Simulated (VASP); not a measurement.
# Ga2Os (Pnnm) in VASP: further runs

The runs below take Ga2Os through single point, with r2SCAN.

All numbers are computed with VASP 6.6.1; they aren't measurements. Logs are shortened: lines on timing, memory, paths and dates and some standing lists are left out, and cuts for length are marked.

## (1) The cell of the first run

The structure is orthorhombic, space group Pnnm (No. 58). The conventional cell has a = 5.341 Å, b = 6.011 Å, c = 2.888 Å, α = 90.00°, β = 90.00°, γ = 90.00°. Ga (site symmetry m) has 3 Os at 2.37 to 2.39 Å and 3 Ga at 2.56 to 2.89 Å within 3.1 Å. Os (site symmetry 2/m) has 6 Ga at 2.37 to 2.39 Å and 2 Os at 2.89 Å within 3.1 Å.

## (2) Single point, r2SCAN

Input file POSCAR:

```
Ga2Os
1.0
    5.3414900000      0.0000000000      0.0000000000
    0.0000000000      6.0109830000      0.0000000000
    0.0000000000      0.0000000000      2.8875850000
Ga Os
4 2
Direct
    0.1800000000      0.3600000000      0.0000000000
    0.8200000000      0.6400000000      0.0000000000
    0.6800000000      0.1400000000      0.5000000000
    0.3200000000      0.8600000000      0.5000000000
    0.0000000000      0.0000000000      0.0000000000
    0.5000000000      0.5000000000      0.5000000000
```

Input file INCAR.step1:

```
SYSTEM = Ga2Os
PREC     = Accurate       ! precision mode
ENCUT    = 520            ! plane-wave cutoff, eV
ISMEAR   = -1             ! smearing method
SIGMA    = 0.1            ! smearing width, eV
LREAL    = .False.        ! projectors in reciprocal space
LASPH    = .True.         ! aspherical terms in the spheres
NELM     = 60             ! most SCF steps
NBANDS   = 43             ! bands
GGA      = PE             ! functional
ALGO     = Normal         ! electronic algorithm
EDIFF    = 1E-4           ! SCF threshold, eV
LWAVE    = .True.         ! write WAVECAR
LCHARG   = .False.        ! write CHGCAR
```

Input file INCAR.step2:

```
SYSTEM = Ga2Os
PREC     = Accurate       ! precision mode
ENCUT    = 520            ! plane-wave cutoff, eV
EDIFF    = 1E-6           ! SCF threshold, eV
ISMEAR   = -1             ! smearing method
SIGMA    = 0.1            ! smearing width, eV
LREAL    = .False.        ! projectors in reciprocal space
LASPH    = .True.         ! aspherical terms in the spheres
NELM     = 60             ! most SCF steps
ALGO     = Normal         ! electronic algorithm
ISIF     = 2              ! what is computed and relaxed
LWAVE    = .False.        ! write WAVECAR
LCHARG   = .False.        ! write CHGCAR
METAGGA  = R2SCAN         ! meta-GGA
LMIXTAU  = .True.       
NBANDS   = 43             ! bands
ISTART   = 1
```

Input file KPOINTS:

```
regular mesh
0
Gamma
  4 3 6
  0 0 0
```

Potentials or basis: VASP PAW PBE potentials, release 64 (Ga_d, Os).

Launch:

```console
> cat potpaw_PBE.64/Ga_d/POTCAR potpaw_PBE.64/Os/POTCAR > POTCAR
> cp INCAR.step1 INCAR
> mpirun -np 1 vasp_std > vasp.out
> cp INCAR.step2 INCAR
> mpirun -np 1 vasp_std > vasp.out
```

OUTCAR:

```text
SYSTEM = Ga2Os
   PREC = Accurate
   ENCUT = 520
   EDIFF = 1E-6
   ISMEAR = -1
   LREAL = .False.
   LASPH = .True.
   NELM = 60
   ISIF = 2
   METAGGA = R2SCAN
   ISTART = 1

 ion  position               nearest neighbor table
   1  0.180  0.360  0.000-   5 2.37   6 2.39   6 2.39   2 2.56
   2  0.820  0.640  0.000-   5 2.37   6 2.39   6 2.39   1 2.56
   3  0.680  0.140  0.500-   6 2.37   5 2.39   5 2.39   4 2.56
   4  0.320  0.860  0.500-   6 2.37   5 2.39   5 2.39   3 2.56
   5  0.000  0.000  0.000-   1 2.37   2 2.37   3 2.39   4 2.39   3 2.39   4 2.39
   6  0.500  0.500  0.500-   3 2.37   4 2.37   1 2.39   2 2.39   1 2.39   2 2.39

  LATTYP: Found a simple orthorhombic cell.
 ALAT       =     2.8875850000
 B/A-ratio  =     1.8498122133
 C/A-ratio  =     2.0816644359

  Lattice vectors:

 A1 = (   0.0000000000,   0.0000000000,   2.8875850000)
 A2 = (   5.3414900000,   0.0000000000,   0.0000000000)
 A3 = (   0.0000000000,   6.0109830000,   0.0000000000)

Analysis of symmetry for initial positions (statically):
=====================================================================
 Subroutine PRICEL returns:
 Original cell was already a primitive cell.

 Routine SETGRP: Setting up the symmetry group for a
 simple orthorhombic supercell.

 Subroutine GETGRP returns: Found  8 space group operations
 (whereof  4 operations were pure point group operations)
 out of a pool of  8 trial point group operations.

The static configuration has the point symmetry C_2h.
 The point group associated with its full space group is D_2h.

Analysis of symmetry for dynamics (positions and initial velocities):
=====================================================================
 Subroutine PRICEL returns:
 Original cell was already a primitive cell.

 Routine SETGRP: Setting up the symmetry group for a
 simple orthorhombic supercell.

 Subroutine GETGRP returns: Found  8 space group operations
 (whereof  4 operations were pure point group operations)
 out of a pool of  8 trial point group operations.

The dynamic configuration has the point symmetry C_2h.
 The point group associated with its full space group is D_2h.

 Subroutine INISYM returns: Found  8 space group operations
 (whereof  4 operations are pure point group operations),
 and found     1 'primitive' translations

----------------------------------------------------------------------------------------

                                     Primitive cell

  volume of cell :      92.7134

  direct lattice vectors                    reciprocal lattice vectors
     5.341490000  0.000000000  0.000000000     0.187213680  0.000000000  0.000000000
     0.000000000  6.010983000  0.000000000     0.000000000  0.166362141  0.000000000
     0.000000000  0.000000000  2.887585000     0.000000000  0.000000000  0.346310152

  length of vectors
     5.341490000  6.010983000  2.887585000     0.187213680  0.166362141  0.346310152

  position of ions in fractional coordinates (direct lattice)
     0.180000000  0.360000000  0.000000000
     0.820000000  0.640000000  0.000000000
     0.680000000  0.140000000  0.500000000
     0.320000000  0.860000000  0.500000000
     0.000000000  0.000000000  0.000000000
     0.500000000  0.500000000  0.500000000

  ion indices of the primitive-cell ions
   primitive index   ion index
                 1           1
                 2           2
                 3           3
                 4           4
                 5           5
                 6           6

----------------------------------------------------------------------------------------

 KPOINTS: regular mesh

Automatic generation of k-mesh.
 Grid dimensions read from file:
 generate k-points for:    4    3    6

 Generating k-lattice:

  Cartesian coordinates                     Fractional coordinates (reciprocal lattice)
     0.046803420  0.000000000  0.000000000     0.250000000  0.000000000  0.000000000
     0.000000000  0.055454047  0.000000000     0.000000000  0.333333333  0.000000000
     0.000000000  0.000000000  0.057718359     0.000000000  0.000000000  0.166666667

  Length of vectors
     0.046803420  0.055454047  0.057718359

  Shift w.r.t. Gamma in fractional coordinates (k-lattice)
     0.000000000  0.000000000  0.000000000

 Subroutine IBZKPT returns following result:
 ===========================================

 Found     24 irreducible k-points:

 Following reciprocal coordinates:
            Coordinates               Weight
  0.000000  0.000000  0.000000      1.000000
  0.250000  0.000000  0.000000      2.000000
  0.500000  0.000000  0.000000      1.000000
  0.000000  0.333333  0.000000      2.000000
  0.250000  0.333333  0.000000      4.000000
  0.500000  0.333333  0.000000      2.000000
[... 16 lines left out ...]
  0.250000  0.333333  0.500000      4.000000
  0.500000  0.333333  0.500000      2.000000
   k-points           NKPTS =     24   k-points in BZ     NKDIM =     24   number of bands    NBANDS=     43
   number of dos      NEDOS =    301   number of ions     NIONS =      6
   total plane-waves  NPLWV =  46080
   dimension x,y,z NGX =    40 NGY =   48 NGZ =   24
   dimension x,y,z NGXF=    80 NGYF=   96 NGZF=   48
   ions per type =               4   2
   NGX,Y,Z   is equivalent  to a cutoff of  12.45, 13.28, 13.82 a.u.
   NGXF,Y,Z  is equivalent  to a cutoff of  24.90, 26.55, 27.63 a.u.
 SYSTEM =  Ga2Os
   PREC   = accura    normal or accurate (medium, high low for compatibility)
   ISTART =      1    job   : 0-new  1-cont  2-samecut
   ICHARG =      0    charge: 1-file 2-atom 10-const
   ISPIN  =      1    spin polarized calculation?
   LNONCOLLINEAR =      F non collinear calculations
   LSORBIT =      F    spin-orbit coupling
   LASPH  =      T    aspherical Exc in radial PAW
   ENCUT  =  520.0 eV  38.22 Ry    6.18 a.u.   9.93 11.18  5.37*2*pi/ulx,y,z
   NELM   =     60;   NELMIN=  2; NELMDL=  0     # of ELM steps
   EDIFF  = 0.1E-05   stopping-criterion for ELM
   LREAL  =      F    real-space projection
   EDIFFG = 0.1E-04   stopping-criterion for IOM
   NSW    =      0    number of steps for IOM
   IBRION =     -1    ionic relax: 0-MD 1-quasi-New 2-CG
   NFREE  =      0    steps in history (QN), initial steepest desc. (CG)
   ISIF   =      2    stress and relaxation
   ISYM   =      2    0-nonsym 1-usesym 2-fastsym
   POTIM  = 0.5000    time-step for ionic-motion
   TEBEG  =    0.0;   TEEND  =   0.0 temperature during run
   PSTRESS=    0.0 pullay stress
   NELECT =      68.0000    total number of electrons
   NUPDOWN=      -1.0000    fix difference up-down
   EMIN   =  10.00;   EMAX   =-10.00  energy-range for DOS
   EFERMI =   0.00;   METHOD = LEGACY
   ISMEAR =    -1;   SIGMA  =   0.10  broadening in eV -4-tet -1-fermi 0-gaus
   EFERMI_NEDOS =   21; number of points for ismear=-14 and -15
   IALGO  =     38    algorithm
   IMIX   =      4    mixing-type and parameters
     AMIX     =   0.40;   BMIX     =  1.00
     AMIX_MAG =   1.60;   BMIX_MAG =  1.00
  volume/ion in A,a.u.               =      15.45       104.28
  Fermi-wavevector in a.u.,A,eV,Ry     =   1.476376  2.789946 29.656420  2.179685
  Thomas-Fermi vector in A             =   2.590910
   LORBIT       =      0    0 simple, 1 ext, 2 COOP (PROOUT), +10 PAW based schemes
   METAGGA = R2SCAN    functional components
   LHFCALC =     F    Hartree Fock is set to
   AEXX    =    0.0000 exact exchange contribution
   IVDW    =     0    specifies the selected vdW correction
   LEPSILON=     F    determine dielectric tensor
   LRPA    =     F    only Hartree local field effects (RPA)
 non-spin polarized calculation
  energy-cutoff  :      520.00
  volume of cell :       92.71
 maximum number of plane-waves:      2528
 NGX is ok and might be reduce to    40
   NGX = 19   NGY = 23   NGZ = 11

 number of electron      68.0000008 magnetization

 Free energy of the ion-electron system (eV)
  ---------------------------------------------------
  ext. energy  EPLUGINS =         0.00000000
  ---------------------------------------------------
  free energy    TOTEN  =      -148.43489883 eV

  energy without entropy =     -148.32019066  energy(sigma->0) =     -148.37754474

 E-fermi :   6.9127     XC(G=0): -13.4813

 val. band max:        6.9020939883   @ k =   0.5000   0.0000   0.3333
 cond. band min:       6.9393472316   @ k =   0.5000   0.3333   0.0000
 fundamental gap:      0.0372532433
 Fermi energy:         6.9126737122

 k-point     1 :       0.0000    0.0000    0.0000
  band No.  band energies     occupation
      1      -8.4885      2.00000
      2      -8.4438      2.00000
      3      -8.3727      2.00000
      4      -8.3141      2.00000
      5      -8.2865      2.00000
      6      -8.2786      2.00000
[... 35 lines left out ...]
     42      16.3446      0.00000
     43      16.4034      0.00000

 k-point     2 :       0.2500    0.0000    0.0000
  band No.  band energies     occupation
      1      -8.4698      2.00000
      2      -8.4420      2.00000
      3      -8.3545      2.00000
      4      -8.3163      2.00000
      5      -8.2973      2.00000
      6      -8.2945      2.00000
[... 35 lines left out ...]
     42      16.0092      0.00000
     43      17.0041      0.00000

 k-point     3 :       0.5000    0.0000    0.0000
  band No.  band energies     occupation
      1      -8.4439      2.00000
      2      -8.4439      2.00000
      3      -8.3302      2.00000
      4      -8.3302      2.00000
      5      -8.3071      2.00000
      6      -8.3071      2.00000
[... 35 lines left out ...]
     42      16.3106      0.00000
     43      16.4711      0.00000

 k-point     4 :       0.0000    0.3333    0.0000
  band No.  band energies     occupation
      1      -8.4762      2.00000
      2      -8.4533      2.00000
      3      -8.3403      2.00000
      4      -8.3326      2.00000
      5      -8.2975      2.00000
      6      -8.2929      2.00000
[... 863 lines left out ...]
     42      12.4973      0.00000
     43      14.2860      0.00000

 k-point    23 :       0.2500    0.3333    0.5000
  band No.  band energies     occupation
      1      -8.3920      2.00000
      2      -8.3844      2.00000
      3      -8.3590      2.00000
      4      -8.3501      2.00000
      5      -8.3180      2.00000
      6      -8.3007      2.00000
[... 35 lines left out ...]
     42      13.4256      0.00000
     43      14.7635      0.00000

 k-point    24 :       0.5000    0.3333    0.5000
  band No.  band energies     occupation
      1      -8.3856      2.00000
      2      -8.3856      2.00000
      3      -8.3354      2.00000
      4      -8.3354      2.00000
      5      -8.3149      2.00000
      6      -8.3149      2.00000
[... 35 lines left out ...]
     42      13.1069      0.00000
     43      15.8616      0.00000

------------------------ aborting loop because EDIFF is reached ----------------------------------------

  FORCE on cell =-STRESS in cart. coord.  units (eV):
  Direction    XX          YY          ZZ          XY          YZ          ZX
  --------------------------------------------------------------------------------------
  -------------------------------------------------------------------------------------
  Total       19.9388576     18.9602689      8.7185817      0.0000000      0.0000000      0.0000000
  in kB      344.5626179    327.6516640    150.6654687      0.0000000      0.0000000      0.0000000
  external PRESSURE =     274.2932502 kB  Pullay stress =       0.0000000 kB

 VOLUME and BASIS-vectors are now :
 -----------------------------------------------------------------------------
  energy-cutoff  :      520.00
  volume of cell :       92.71
      direct lattice vectors                 reciprocal lattice vectors
     5.341490000  0.000000000  0.000000000     0.187213680  0.000000000  0.000000000
     0.000000000  6.010983000  0.000000000     0.000000000  0.166362141  0.000000000
     0.000000000  0.000000000  2.887585000     0.000000000  0.000000000  0.346310152

 POSITION                                       TOTAL-FORCE (eV/Angst)
 -----------------------------------------------------------------------------------
      0.96147      2.16395      0.00000        -0.291758     -0.109188     -0.000000
      4.38002      3.84703      0.00000         0.291758      0.109188      0.000000
      3.63221      0.84154      1.44379        -0.291758      0.109188     -0.000000
      1.70928      5.16945      1.44379         0.291758     -0.109188      0.000000
      0.00000      0.00000      0.00000         0.000000      0.000000      0.000000
      2.67075      3.00549      1.44379         0.000000      0.000000      0.000000
 -----------------------------------------------------------------------------------
    total drift:                               -0.000000      0.000000     -0.000000

  FREE ENERGIE OF THE ION-ELECTRON SYSTEM (eV)
  ---------------------------------------------------
  free  energy   TOTEN  =      -148.4348988264 eV

  energy  without entropy=     -148.3201906629  energy(sigma->0) =     -148.37754474
```

It took 8 min on 1 thread of AMD EPYC 7R43 (Zen 3), shared host; peak memory 0.21 GiB.

What came out:

```yaml
Free_energy: -148.4349 eV
Pressure: 27.4 GPa
Largest_force: 0.312 eV/Å
Band_gap_on_the_k_mesh: zero (bands 34 and 35 overlap by 0.55 eV)
```

Forces in eV/Å, atoms in the order of the input:
```
Ga  -0.292 -0.109  0.000
Ga   0.292  0.109  0.000
Ga  -0.292  0.109  0.000
Ga   0.292 -0.109  0.000
Os   0.000  0.000  0.000
Os   0.000  0.000  0.000
```

Stress tensor (GPa, compression positive):
```
34.46  0.00  0.00
 0.00 32.77  0.00
 0.00  0.00 15.07
```

Levels at points of the mesh, in eV from the Fermi level:
```
           k point  band 31  band 32  band 33  band 34  band 35  band 36  band 37  band 38
(0.00, 0.00, 0.00)    -1.00    -0.69    -0.64    -0.34     0.23     0.27     1.10     1.12
(0.50, 0.00, 0.00)    -0.68    -0.68    -0.64    -0.64     0.12     0.12     2.62     2.62
(0.00, 0.00, 0.50)    -1.24    -1.24     0.29     0.29     1.06     1.06     1.47     1.47
(0.50, 0.00, 0.50)    -1.43    -1.43    -1.24    -1.24     0.79     0.79     1.26     1.26
```

Caveat: the k points lie up to 0.36 Å⁻¹ apart, too coarse for converged energies and pressures of a metal; the PAW data sets were made with another functional, which shifts forces and pressure a little; spin-orbit coupling is left out, which moves the levels of the heavy elements.

## (3) Single point, r2SCAN

POSCAR is that of step 2.

Input file INCAR.step1:

```
PREC = Accurate
ENCUT = 520
ISMEAR = -1
SIGMA = 0.1
LREAL = F
LASPH = T
NELM = 100
NBANDS = 43
GGA = PE
ALGO = Normal
EDIFF = 1E-4
LWAVE = T
LCHARG = F
```

Input file INCAR.step2:

```
PREC = Accurate
ENCUT = 520
EDIFF = 1E-6
ISMEAR = -1
SIGMA = 0.1
LREAL = F
LASPH = T
NELM = 100
ALGO = Normal
ISIF = 2
LWAVE = F
LCHARG = F
METAGGA = R2SCAN
LMIXTAU = T
NBANDS = 43
ISTART = 1
```

Input file KPOINTS:

```
Automatic mesh
0
Gamma
  4 3 6
```

Potentials or basis: VASP PAW PBE potentials, release 64 (Ga_d, Os).

Launch:

```console
> cat potpaw_PBE.64/Ga_d/POTCAR potpaw_PBE.64/Os/POTCAR > POTCAR
> cp INCAR.step1 INCAR
> mpirun -np 1 vasp_std > vasp.out
> cp INCAR.step2 INCAR
> mpirun -np 1 vasp_std > vasp.out
```

It took 7.4 min on 1 thread of AMD EPYC 7R43 (Zen 3), shared host; peak memory 0.23 GiB.

The run converged. Its results:

```
Free energy            : -148.4349 eV
Pressure               : 27.4 GPa
Largest force          : 0.312 eV/Å
Band gap on the k mesh : zero (bands 34 and 35 overlap by 0.55 eV)
```

Forces in eV/Å, atoms in the order of the input:
```
Ga  -0.292 -0.109  0.000
Ga   0.292  0.109  0.000
Ga  -0.292  0.109  0.000
Ga   0.292 -0.109  0.000
Os   0.000  0.000  0.000
Os   0.000  0.000  0.000
```

Stress tensor (GPa, compression positive):
```
34.46  0.00  0.00
 0.00 32.77  0.00
 0.00  0.00 15.07
```

Levels at points of the mesh, in eV from the Fermi level:
```csv
k point,band 32,band 33,band 34,band 35,band 36,band 37
"(0.00, 0.00, 0.00)",-0.69,-0.64,-0.34,0.23,0.27,1.10
"(0.50, 0.00, 0.00)",-0.68,-0.64,-0.64,0.12,0.12,2.62
"(0.00, 0.00, 0.50)",-1.24,0.29,0.29,1.06,1.06,1.47
"(0.50, 0.00, 0.50)",-1.43,-1.24,-1.24,0.79,0.79,1.26
```

Caveat: the k points lie up to 0.36 Å⁻¹ apart, too coarse for converged energies and pressures of a metal; the PAW data sets were made with another functional, which shifts forces and pressure a little; spin-orbit coupling is left out, which moves the levels of the heavy elements.

(Continued in part 2 of 2.)

The gap in the log of VASP goes by the Fermi energy; the results here count the filled bands.